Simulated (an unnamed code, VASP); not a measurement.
# Cross-check of ZrSeS between VASP and the unnamed code

Aim: how closely do two programs agree when they are given the same cell, functional and k mesh? The cell is taken from a series of runs on this material, whose earlier steps may have relaxed, scaled, displaced or heated it; both programs get it as it stands.

Program: the unnamed code. Level of theory: plane waves, with VASP 6.6.1 beside it; PBEsol. Results are calculated unless marked as measured.

## 1. The starting structure

The cell holds 3 atoms: 1 Zr, 1 S and 1 Se. Its edges and angles: a = 3.685 Å, b = 3.630 Å, c = 30.000 Å, α = 90.0°, β = 90.0°, γ = 120.5°. Vacuum lies along c.

## 2. The unnamed code: zone-centre phonons, PBEsol, pair 1

The unnamed code runs on its PAW soft_1 files.

Second derivatives magnify differences that forces hide, and they need a tight electronic threshold.

Input file input.yaml:

```yaml
crystal:
  lattice:
    - [3.685334151, 0.0, 0.0]
    - [-1.8426670755, 3.1277611362, 0.0]
    - [0.0, 0.0, 30.0]
  atoms:
    - { symbol: Zr, position: [-0.0004895676, -0.0009791351, 0.3349003589] }
    - { symbol: S, position: [0.3353023053, 0.6706046105, 0.3818485389] }
    - { symbol: Se, position: [0.6651872623, 0.3303745246, 0.2799177689] }
  periodic: [true, true, false]
kpoints:
  mp_grid: { grid: [12, 12, 1] }
hamiltonian:
  xc: pbesol
  pseudopotentials: { kind: paw, paw: { folder: soft_1 }, xc_functional: pbe }
scf:
  occupations: { method: fixed }
output:
  eigenvalues: true
phonons:
  method: dfpt
```

Launch:

```
$ dft run input.yaml --threads 4 --pin off --max-ram 16384MiB --backend cpu --events-out ev --progress --plain --runs-dir out
```

Numbers of over 12 decimals in the logs are rounded to 6 here.

Output:

```text
zone centre: on kpoints.mp_grid the ground state, and the responses unless they are solved on pairs of k-points, stand on 43 of the mesh's 144 k-points, reduced under 2 symmetry operations, with k and −k counted as one. Each operation leaves every solved displacement unchanged or reverses it
Engine: dft, aarch64-unknown-linux-gnu
Pseudopotentials: kind: paw
Pseudopotential: Zr, paw, valence charge 12, recommended cutoff 420 eV (normal), soft_1/Zr.paw
Pseudopotential: S, paw, valence charge 6, recommended cutoff 420 eV (normal), soft_1/S.paw
Pseudopotential: Se, paw, valence charge 16, recommended cutoff 420 eV (normal), soft_1/Se.paw
Functional definition: PBEsol
  exchange = pbesol_x
  correlation = pbesol_c
Crystal: 3 atoms, lattice volume = 345.805 Å³
Basis set: ecut = 420 eV, 6697 PW (Γ), exchange–correlation on 50×50×432 points (8 copies of the dense FFT grid, shifted against one another)
Bands: 21, of which v1, the nominal top of the filled ones, is band 17 counted from 1 (16 counted from 0)
Symmetry: 2 space group operations
k-points: 43 of 144 (time reversal used)
Non-local potential: Zr, projectors of the file, l = 0: 3, l = 1: 2, l = 2: 2, l = 3: 1
Non-local potential: S, projectors of the file, l = 0: 2, l = 1: 2, l = 2: 1
Non-local potential: Se, projectors of the file, l = 0: 2, l = 1: 2, l = 2: 3, l = 3: 1
PAW form: soft (Blöchl's): semilocal exchange-correlation on the pseudo side does not see the compensation charge
PAW frozen core: Zr, regenerated for the run's functional, and the local potential with it (the file was generated under x = pbe(κ = 0.804, μ = 0.219515), c = pbe(β = 0.066725))
PAW frozen core: S, regenerated for the run's functional, and the local potential with it (the file was generated under x = pbe(κ = 0.804, μ = 0.219515), c = pbe(β = 0.066725))
PAW frozen core: Se, regenerated for the run's functional, and the local potential with it (the file was generated under x = pbe(κ = 0.804, μ = 0.219515), c = pbe(β = 0.066725))
PAW one-centre angular grid: Zr, 590 points (default); XC on 64 Gauss nodes
PAW one-centre angular grid: S, 110 points (default); XC on 64 Gauss nodes
PAW one-centre angular grid: Se, 590 points (default); XC on 64 Gauss nodes
Initial density: superposition of atomic densities (neutral atoms: chi_scale 0, normalization atom)
Initial wavefunctions: pseudopotential atomic-orbital guess
Functional: x = pbesol(κ = 0.804, μ = 0.123457), c = pbesol(β = 0.046)
SCF iter   1: F=—  HF=-10442.728972 eV  |F-HF|=—  |Δ(HF+E_count)|=         —  Δρ=1.92e-2  dr2=1.98e0  ethr=3.10e-3  ⟨swp⟩=7.5  Hψ=5281  notcnv=0  defer=79
preconditioner: auto → none  [insulator: Δε(μ)=0.958 eV  Ē_g=8.275 eV  n_scr=16 (ndim 8)  ℏωp=8.0 eV  f_vac=0.764  ε∞_Penn≈1.9]
SCF iter   2: F=—  HF=-10442.144643 eV  |F-HF|=—  |Δ(HF+E_count)|=   5.84e-1  Δρ=8.49e-3  dr2=3.16e-1  ethr=3.10e-3  ⟨swp⟩=4.7  Hψ=2672  notcnv=0  defer=80
SCF iter   3: F=—  HF=-10442.165118 eV  |F-HF|=—  |Δ(HF+E_count)|=   2.05e-2  Δρ=5.51e-3  dr2=5.68e-1  ethr=9.31e-4  ⟨swp⟩=4.2  Hψ=1839  notcnv=0  defer=83
SCF iter   4: F=—  HF=-10442.106379 eV  |F-HF|=—  |Δ(HF+E_count)|=   5.87e-2  Δρ=3.37e-3  dr2=1.22e-1  ethr=9.31e-4  ⟨swp⟩=4.0  Hψ=1639  notcnv=0  defer=86
SCF iter   5: F=—  HF=-10442.093178 eV  |F-HF|=—  |Δ(HF+E_count)|=   1.32e-2  Δρ=1.82e-3  dr2=1.76e-2  ethr=3.59e-4  ⟨swp⟩=3.3  Hψ=1527  notcnv=0  defer=86
SCF iter   6: F=—  HF=-10442.091880 eV  |F-HF|=—  |Δ(HF+E_count)|=   1.30e-3  Δρ=1.11e-3  dr2=5.59e-3  ethr=5.18e-5  ⟨swp⟩=2.3  Hψ=1300  notcnv=0  defer=86
SCF iter   7: F=—  HF=-10442.091399 eV  |F-HF|=—  |Δ(HF+E_count)|=   4.81e-4  Δρ=3.80e-4  dr2=6.76e-4  ethr=1.64e-5  ⟨swp⟩=2.3  Hψ=1310  notcnv=0  defer=86
SCF iter   8: F=—  HF=-10442.091357 eV  |F-HF|=—  |Δ(HF+E_count)|=   4.23e-5  Δρ=7.01e-5  dr2=2.28e-5  ethr=1.99e-6  ⟨swp⟩=2.8  Hψ=1502  notcnv=0  defer=86
SCF iter   9: F=—  HF=-10442.091360 eV  |F-HF|=—  |Δ(HF+E_count)|=   3.19e-6  Δρ=1.27e-5  dr2=3.29e-7  ethr=6.72e-8  ⟨swp⟩=2.9  Hψ=1668  notcnv=0  defer=85
SCF iter  10: F=—  HF=-10442.091436 eV  |F-HF|=—  |Δ(HF+E_count)|=   7.58e-5  Δρ=2.03e-6  dr2=1.80e-8  ethr=9.68e-10  ⟨swp⟩=3.5  Hψ=1917  notcnv=0  defer=84
SCF iter  11: F=—  HF=-10442.091436 eV  |F-HF|=—  |Δ(HF+E_count)|=   1.80e-9  Δρ=5.16e-7  dr2=1.24e-9  ethr=5.30e-11  ⟨swp⟩=3.3  Hψ=1884  notcnv=0  defer=84
SCF iter  12: F=—  HF=-10442.091436 eV  |F-HF|=—  |Δ(HF+E_count)|=  1.29e-10  Δρ=1.59e-7  dr2=3.01e-10  ethr=3.64e-12  ⟨swp⟩=3.3  Hψ=1850  notcnv=0  defer=83
SCF iter  13: F=—  HF=-10442.091436 eV  |F-HF|=—  |Δ(HF+E_count)|=  9.09e-12  Δρ=1.05e-7  dr2=2.46e-10  ethr=1.00e-12  ⟨swp⟩=19.8  Hψ=8537  notcnv=0
SCF iter  14: F=-10442.091436 eV  HF=-10442.091436 eV  |F-HF|=5.82e-11  |Δ(HF+E_count)|=  3.27e-11  Δρ=4.09e-8  dr2=1.62e-11  ethr=1.00e-12  ⟨swp⟩=8.0  Hψ=5175  notcnv=0
SCF 1 converged in 14 iterations: F = -10442.091436 eV  dr2 = 1.62e-11
  greatest PAW one-centre occupation: 1.000 electrons in one spin orbital (limit 2), on the Se atom at site 2 (counted from 0), in its partial waves of l = 2
DFPT response loops at Γ: preconditioner auto → none (the input reference at scf.mixing.eps_inf says where Resta's filter doesn't serve); β = 0.50; Broyden in place of MSR1
SCF converged after 14 iterations
Free energy (F): -10442.091436 eV
Harris-Foulkes:  -10442.091436 eV  (|F-HF|=5.82e-11)
Internal energy: -10442.091436 eV  (E = F + TS)
E sigma→0 (E₀):  -10442.091436 eV
Fermi energy:    -5.633741 eV
--- Per-component energies (eV) ---
  E_band       = -1002.944767
  E_kinetic    = 533.148585
  E_local      = -58368.704014  (includes V_loc(G=0)·N_el)
  E_nonlocal   = -243.606311
  E_hartree    = 28863.094721
  E_xc         = -327.002423
  E_vxc        = -356.167486  (∫ρ·V_xc dr)
  E_paw        = -5587.981981  (= ΣΔE_a)
  E_vpaw       = -293.804639  (= ΣTr[D̂ρ^β])
  E_aug_tail   = -0.000402  (compensation charges beyond the density's cutoff)
  E_ewald      = 24687.724266
  E_core_change = 1.236122  (= ΣΔE_core)
  E_smearing   = -0.000000  (= −TS)
  E_closure    = 0.000000  (closes the sum)
  Σ components = -10442.091436   (vs F -10442.091436, Δ=0.00e0)
--- Band table (eV; the first three rows and the last of 43) ---
  k-point 0: bands = [... 13 lower, -8.5598, -7.0876, -5.7497, -5.6337, -4.6001, -4.4454, -3.8309, -0.9619]
  k-point 1: bands = [... 13 lower, -8.6526, -6.8973, -6.2124, -6.0298, -4.3871, -4.2839, -3.6845, -1.3559]
  k-point 2: bands = [... 13 lower, -8.5700, -7.3513, -6.5684, -6.4579, -4.5262, -3.7627, -3.3906, -1.7577]
  k-point 42: bands = [... 13 lower, -8.6859, -8.2681, -8.0442, -7.2691, -3.9710, -3.4618, -2.6887, -1.4676]
--- Phonons (Γ-DFPT): 9 representative perturbations + reference, on 43 of 144 k-points (Σ response iterations 39) ---
  k mesh reduced under 2 symmetry operations, with k and −k counted as one. Each operation leaves every solved displacement unchanged or reverses it
  ASR residual: 1.127e-4 → 0.000e0 eV/Å²; symmetrization residual: 3.522e-6 eV/Å²
  ASR residual per site (eV/Å²): 8.99e-5 2.00e-5 1.13e-4
  Γ frequencies (cm⁻¹): 0.00 0.00 0.00 114.88 114.89 223.76 224.40 231.23 326.53
  non-analytic LO–TO correction: not included (Born effective charges unavailable; polar crystals: no LO–TO splitting at Γ)
```

Elapsed: 1.8 min, on 4 threads of Arm Neoverse V1, shared host; peak memory 1.5 GiB.

Reading the cycles: dr2 is the Hartree energy of the density residual (eV), the measure of convergence; HF is the Harris–Foulkes estimate of the energy, which meets the free energy F at convergence.

(Continued in part 2 of 3.)

[Lines on the potential files, build, host, timing and source positions are cut from VASP's logs without a mark.]

[Logs are printed without paths, hosts, clocks, repeated set-up lines and the standing remarks that a program may print on its own settings, such as how far it seeks lower states.]

[Hosts, paths, dates, database ids (printed as entryN), source tags and the programs' standing remarks are cut or masked in the printed files.]

[VASP runs that did not converge can be left out without a line of their own.]
